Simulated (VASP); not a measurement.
# B2SbAs (P-4m2) in VASP: G0W0 quasiparticle levels with LDA

Aim: the G0W0 quasiparticle levels of B2SbAs with LDA.

All numbers are computed with VASP 6.6.1; they aren't measurements. Logs are shortened: lines on timing, memory, paths and dates and some standing lists are left out, and cuts for length are marked.

## 1. The cell of the first run

Symmetry: P-4m2, No. 115, tetragonal system. Conventional cell: a = 3.547 Å, b = 3.547 Å, c = 5.034 Å, α = 90.00°, β = 90.00°, γ = 90.00°. As (site symmetry -4m2) has 4 B at 2.12 Å within 2.8 Å. B (site symmetry 2mm) has 2 As at 2.12 Å and 2 Sb at 2.23 Å within 2.8 Å. Within 3.0 Å of Sb (site symmetry -4m2) lie 4 B at 2.23 Å.

## 2. G0W0 quasiparticle levels, LDA

Input file POSCAR:

```
B2SbAs
1.0
    3.5470589548      0.0000000000      0.0000000000
    0.0000000000      3.5470589548      0.0000000000
    0.0000000000      0.0000000000      5.0342303828
As B Sb
1 2 1
Direct
    0.0000000000      0.0000000000      0.0000000000
    0.0000000000      0.5000000000      0.7698922569
    0.5000000000      0.0000000000      0.2301077431
    0.5000000000      0.5000000000      0.5000000000
```

Input file INCAR.step1:

```
SYSTEM = B2SbAs
PREC = Accurate
ENCUT = 500
EDIFF = 1E-8
ISMEAR = 0
SIGMA = 0.01
LREAL = .False.
LASPH = .True.
NELM = 80
ALGO = Normal
LWAVE = .True.
LCHARG = .False.
GGA = CA
```

Input file INCAR.step2:

```
SYSTEM = B2SbAs
PREC = Accurate
ENCUT = 500
EDIFF = 1E-8
ISMEAR = 0
SIGMA = 0.01
LREAL = .False.
LASPH = .True.
NELM = 1
ALGO = Exact
LWAVE = .True.
LCHARG = .False.
GGA = CA
NBANDS = 251
LOPTICS = .True.
ISTART = 1
```

Input file INCAR.step3:

```
SYSTEM = B2SbAs
PREC = Accurate
ENCUT = 500
EDIFF = 1E-8
ISMEAR = 0
SIGMA = 0.01
LREAL = .False.
LASPH = .True.
ALGO = EVGW0
LWAVE = .False.
LCHARG = .False.
GGA = CA
NELMGW = 1
NBANDS = 251
ENCUTGW = 140.0
NOMEGA = 96
PRECFOCK = Fast
ISTART = 1
NBANDSGW = 21
OMEGAMAX = 20
```

Input file KPOINTS:

```
regular mesh
0
Gamma
  4 4 4
  0 0 0
```

Potentials or basis: VASP PAW LDA potentials, release 64 (As_GW, B_GW, Sb_d_GW).

Launch:

```bash
$ cat potpaw_LDA.64/As_GW/POTCAR potpaw_LDA.64/B_GW/POTCAR potpaw_LDA.64/Sb_d_GW/POTCAR > POTCAR
$ cp INCAR.step1 INCAR
$ mpirun -np 1 vasp_std > vasp.out
$ cp INCAR.step2 INCAR
$ mpirun -np 1 vasp_std > vasp.out
$ cp INCAR.step3 INCAR
$ mpirun -np 1 vasp_std > vasp.out
```

OUTCAR:

```text
SYSTEM = B2SbAs
   PREC = Accurate
   ENCUT = 500
   EDIFF = 1E-8
   ISMEAR = 0
   LREAL = .False.
   LASPH = .True.
   GGA = CA
   NELMGW = 1
   ENCUTGW = 140.0
   PRECFOCK = Fast
   ISTART = 1

 ion  position               nearest neighbor table
   1  0.000  0.000  0.000-   2 2.12   3 2.12   2 2.12   3 2.12
   2  0.000  0.500  0.770-   1 2.12   1 2.12   4 2.23   4 2.23
   3  0.500  0.000  0.230-   1 2.12   1 2.12   4 2.23   4 2.23
   4  0.500  0.500  0.500-   2 2.23   3 2.23   3 2.23   2 2.23

  LATTYP: Found a simple tetragonal cell.
 ALAT       =     3.5470589548
 C/A-ratio  =     1.4192688779

  Lattice vectors:

 A1 = (   3.5470589548,   0.0000000000,   0.0000000000)
 A2 = (   0.0000000000,   3.5470589548,   0.0000000000)
 A3 = (   0.0000000000,   0.0000000000,   5.0342303828)

Analysis of symmetry for initial positions (statically):
=====================================================================
 Subroutine PRICEL returns:
 Original cell was already a primitive cell.

 Routine SETGRP: Setting up the symmetry group for a
 simple tetragonal supercell.

 Subroutine GETGRP returns: Found  8 space group operations
 (whereof  8 operations were pure point group operations)
 out of a pool of 16 trial point group operations.

The static configuration has the point symmetry D_2d.

Analysis of symmetry for dynamics (positions and initial velocities):
=====================================================================
 Subroutine PRICEL returns:
 Original cell was already a primitive cell.

 Routine SETGRP: Setting up the symmetry group for a
 simple tetragonal supercell.

 Subroutine GETGRP returns: Found  8 space group operations
 (whereof  8 operations were pure point group operations)
 out of a pool of 16 trial point group operations.

The dynamic configuration has the point symmetry D_2d.

 Subroutine INISYM returns: Found  8 space group operations
 (whereof  8 operations are pure point group operations),
 and found     1 'primitive' translations

----------------------------------------------------------------------------------------

                                     Primitive cell

  volume of cell :      63.3388

  direct lattice vectors                    reciprocal lattice vectors
     3.547058955  0.000000000  0.000000000     0.281923704  0.000000000  0.000000000
     0.000000000  3.547058955  0.000000000     0.000000000  0.281923704  0.000000000
     0.000000000  0.000000000  5.034230383     0.000000000  0.000000000  0.198640095

  length of vectors
     3.547058955  3.547058955  5.034230383     0.281923704  0.281923704  0.198640095

  position of ions in fractional coordinates (direct lattice)
     0.000000000  0.000000000  0.000000000
     0.000000000  0.500000000  0.769892257
     0.500000000  0.000000000  0.230107743
     0.500000000  0.500000000  0.500000000

  ion indices of the primitive-cell ions
   primitive index   ion index
                 1           1
                 2           2
                 3           3
                 4           4

----------------------------------------------------------------------------------------

 KPOINTS: regular mesh

Automatic generation of k-mesh.
 Grid dimensions read from file:
 generate k-points for:    4    4    4

 Generating k-lattice:

  Cartesian coordinates                     Fractional coordinates (reciprocal lattice)
     0.070480926  0.000000000  0.000000000     0.250000000  0.000000000  0.000000000
     0.000000000  0.070480926  0.000000000     0.000000000  0.250000000  0.000000000
     0.000000000  0.000000000  0.049660024     0.000000000  0.000000000  0.250000000

  Length of vectors
     0.070480926  0.070480926  0.049660024

  Shift w.r.t. Gamma in fractional coordinates (k-lattice)
     0.000000000  0.000000000  0.000000000

 Subroutine IBZKPT returns following result:
 ===========================================

 Found     18 irreducible k-points:

 Following reciprocal coordinates:
            Coordinates               Weight
  0.000000  0.000000  0.000000      1.000000
  0.250000  0.000000  0.000000      4.000000
  0.500000  0.000000  0.000000      2.000000
  0.250000  0.250000  0.000000      4.000000
  0.500000  0.250000  0.000000      4.000000
  0.500000  0.500000  0.000000      1.000000
[... 10 lines left out ...]
  0.500000  0.250000  0.500000      4.000000
  0.500000  0.500000  0.500000      1.000000
   k-points           NKPTS =     18   k-points in BZ     NKDIM =     64   number of bands    NBANDS=    251
   number of dos      NEDOS =    301   number of ions     NIONS =      4
   total plane-waves  NPLWV =  31360
   dimension x,y,z NGX =    28 NGY =   28 NGZ =   40
   dimension x,y,z NGXF=    56 NGYF=   56 NGZF=   80
   ions per type =               1   2   1
   NGX,Y,Z   is equivalent  to a cutoff of  13.12, 13.12, 13.21 a.u.
   NGXF,Y,Z  is equivalent  to a cutoff of  26.25, 26.25, 26.42 a.u.
 SYSTEM =  B2SbAs
   PREC   = accura    normal or accurate (medium, high low for compatibility)
   ISTART =      1    job   : 0-new  1-cont  2-samecut
   ICHARG =      0    charge: 1-file 2-atom 10-const
   ISPIN  =      1    spin polarized calculation?
   LNONCOLLINEAR =      F non collinear calculations
   LSORBIT =      F    spin-orbit coupling
   LASPH  =      T    aspherical Exc in radial PAW
   ENCUT  =  500.0 eV  36.75 Ry    6.06 a.u.   6.47  6.47  9.18*2*pi/ulx,y,z
   NELM   =     60;   NELMIN=  2; NELMDL=  0     # of ELM steps
   EDIFF  = 0.1E-07   stopping-criterion for ELM
   LREAL  =      F    real-space projection
   EDIFFG = 0.1E-06   stopping-criterion for IOM
   NSW    =      0    number of steps for IOM
   IBRION =     -1    ionic relax: 0-MD 1-quasi-New 2-CG
   NFREE  =      0    steps in history (QN), initial steepest desc. (CG)
   ISIF   =      0    stress and relaxation
   ISYM   =      3    0-nonsym 1-usesym 2-fastsym
   POTIM  = 0.5000    time-step for ionic-motion
   TEBEG  =    0.0;   TEEND  =   0.0 temperature during run
   PSTRESS=    0.0 pullay stress
   NELECT =      26.0000    total number of electrons
   NUPDOWN=      -1.0000    fix difference up-down
   EMIN   =  10.00;   EMAX   =-10.00  energy-range for DOS
   EFERMI =   0.00;   METHOD = LEGACY
   ISMEAR =     0;   SIGMA  =   0.01  broadening in eV -4-tet -1-fermi 0-gaus
   EFERMI_NEDOS =   21; number of points for ismear=-14 and -15
   IALGO  =     38    algorithm
   IMIX   =      4    mixing-type and parameters
     AMIX     =   0.40;   BMIX     =  1.00
     AMIX_MAG =   1.60;   BMIX_MAG =  1.00
  volume/ion in A,a.u.               =      15.83       106.86
  Fermi-wavevector in a.u.,A,eV,Ry     =   1.216679  2.299190 20.140807  1.480308
  Thomas-Fermi vector in A             =   2.352025
   LORBIT       =      0    0 simple, 1 ext, 2 COOP (PROOUT), +10 PAW based schemes
   GGA     = CA    functional components
   LHFCALC =     T    Hartree Fock is set to
   PRECFOCK=fast      Normal, Fast or Accurate (Low or Medium for compatibility)
   ENCUT4O =  -1.0   cutoff for four orbital integrals eV
   NKREDX  =     1    reduce k-point grid by
   NKREDY  =     1    reduce k-point grid by
   NKREDZ  =     1    reduce k-point grid by
   AEXX    =    1.0000 exact exchange contribution
   HFSCREEN=    0.0000 screening length (either q_TF or 0.3 A-1)
   HFSCREENC=   0.0000 screening length for correlation (either q_TF or 0.3 A-1)
   ENCUTFOCK=  -1.0 apply spherical cutoff to Coloumb kernel
   IVDW    =     0    specifies the selected vdW correction
   LEPSILON=     F    determine dielectric tensor
   LRPA    =     F    only Hartree local field effects (RPA)
   LRPAFORCE           =     F    calculate RPA forces
   ENCUTGW             = 140.0    cutoff for response function in eV
   ENCUTGWSOFT         = 112.0    soft cutoff for Coulomb kernel in GW response function in eV
   ENCUTLF             =  -1.0    cutoff for local field effects
   NELMGW              =     1    number of iterations in solving QP/BSE equation
   NELMHF              =     1    number of iterations in the inner HF iteration
   NKREDLFX            =     1    NKREDLFY  =   1   NKREDLFZ  =   1
 non-spin polarized calculation
 Gauss-broadening in eV      SIGMA  =   0.01
  energy-cutoff  :      500.00
  volume of cell :       63.34
 maximum number of plane-waves:      1634
 NGX is ok and might be reduce to    28
  NGX = 14; NGY = 14; NGZ = 20
   NGX = 13   NGY = 13   NGZ = 19
 maximum number of plane-waves:       252
 NGX is ok and might be reduce to    14

 QP shifts <psi_nk| G(iteration)W_0 |psi_nk>: iteration 1
 for sc-GW calculations column KS-energies equals QP-energies in previous step
 and V_xc(KS)=  KS-energies - (<T + V_ion + V_H > + <T+V_H+V_ion>^1  + <V_x>^1)

 k-point   1 :       0.0000    0.0000    0.0000
  band No.  KS-energies  QP-energies   sigma(KS)   V_xc(KS)     V^pw_x(r,r')   Z            occupation Imag(sigma)

      1     -22.9696     -25.7754     -22.3344     -18.5075     -28.9123       0.7332       2.0000       0.2930
      2     -22.9110     -25.7617     -22.4201     -18.5513     -28.9630       0.7368       2.0000       0.2684
      3     -22.9110     -25.7617     -22.4201     -18.5513     -28.9630       0.7368       2.0000       0.2684
      4     -22.8878     -25.6764     -22.3320     -18.5207     -28.8815       0.7316       2.0000       0.2288
      5     -22.8811     -25.6913     -22.3685     -18.5432     -28.9071       0.7346       2.0000       0.2116
      6      -8.5074      -8.9886     -12.5140     -11.8199     -19.1219       0.6933       2.0000       1.0435
[... 13 lines left out ...]
     20      14.1309      14.5586      -9.1290      -9.6797      -3.4628       0.7767       0.0000      -0.2055
     21      16.0740      16.6193     -11.6334     -12.3833      -4.5944       0.7272       0.0000      -0.4046

 k-point   2 :       0.2500    0.0000    0.0000
  band No.  KS-energies  QP-energies   sigma(KS)   V_xc(KS)     V^pw_x(r,r')   Z            occupation Imag(sigma)

      1     -22.9519     -25.7597     -22.3505     -18.5206     -28.9203       0.7331       2.0000       0.2832
      2     -22.9191     -25.7566     -22.4010     -18.5432     -28.9558       0.7355       2.0000       0.2770
      3     -22.9103     -25.7636     -22.4215     -18.5521     -28.9633       0.7374       2.0000       0.2667
      4     -22.8874     -25.6909     -22.3601     -18.5370     -28.9015       0.7333       2.0000       0.2166
      5     -22.8795     -25.6757     -22.3448     -18.5294     -28.8890       0.7328       2.0000       0.2281
      6      -7.9025      -8.3543     -12.5394     -11.8886     -18.9321       0.6942       2.0000       0.9707
[... 13 lines left out ...]
     20      14.2035      14.6893     -11.1742     -11.8297      -4.9793       0.7411       0.0000      -0.2398
     21      14.8615      15.3338     -11.3529     -11.9926      -4.9294       0.7384       0.0000      -0.2902
[... 358 lines left out ...]
      5     -22.8654     -25.6777     -22.3619     -18.5437     -28.8984       0.7366       2.0000       0.2244
      6      -5.9688      -6.2564     -12.7280     -12.3284     -18.3801       0.7196       2.0000       0.7020
[... 13 lines left out ...]
     20      13.6557      14.1367     -11.0161     -11.6676      -4.8723       0.7383       0.0000      -0.2083
     21      14.7457      15.2047     -11.4866     -12.1007      -5.3199       0.7475       0.0000      -0.2641

 k-point  18 :       0.5000    0.5000    0.5000
  band No.  KS-energies  QP-energies   sigma(KS)   V_xc(KS)     V^pw_x(r,r')   Z            occupation Imag(sigma)

      1     -22.9258     -25.7422     -22.3788     -18.5374     -28.9450       0.7332       2.0000       0.2831
      2     -22.9258     -25.7422     -22.3788     -18.5374     -28.9450       0.7332       2.0000       0.2831
      3     -22.9083     -25.6935     -22.3241     -18.5149     -28.8751       0.7312       2.0000       0.2322
      4     -22.8896     -25.7091     -22.4176     -18.5733     -28.9505       0.7334       2.0000       0.2451
      5     -22.8619     -25.6738     -22.3598     -18.5437     -28.8953       0.7369       2.0000       0.2225
      6      -5.3027      -5.5136     -12.7852     -12.4912     -18.0845       0.7173       2.0000       0.5791
[... 13 lines left out ...]
     20      12.1663      12.5203     -11.0925     -11.5627      -5.5391       0.7528       0.0000      -0.1446
     21      12.8571      13.1424     -10.2473     -10.6131      -5.1123       0.7800       0.0000      -0.1315
```

Wall time 16 min (1 thread of Intel Xeon 6975P-C (Granite Rapids), shared host); peak memory 1.3 GiB.

What came out:

| Item | Value |
| --- | --- |
| Quasiparticle gap | 1.31 eV |
| Least direct quasiparticle gap | 1.33 eV |
| Band gap of the starting levels on the mesh | 0.80 eV |
| Least direct gap of the starting levels on the mesh | 0.89 eV |

Caveat: the k points lie up to 0.44 Å⁻¹ apart; bands, screening cutoff and mesh are small and nothing is extrapolated, so the quasiparticle values aren't converged; spin-orbit coupling is left out, which moves the levels of the heavy elements.
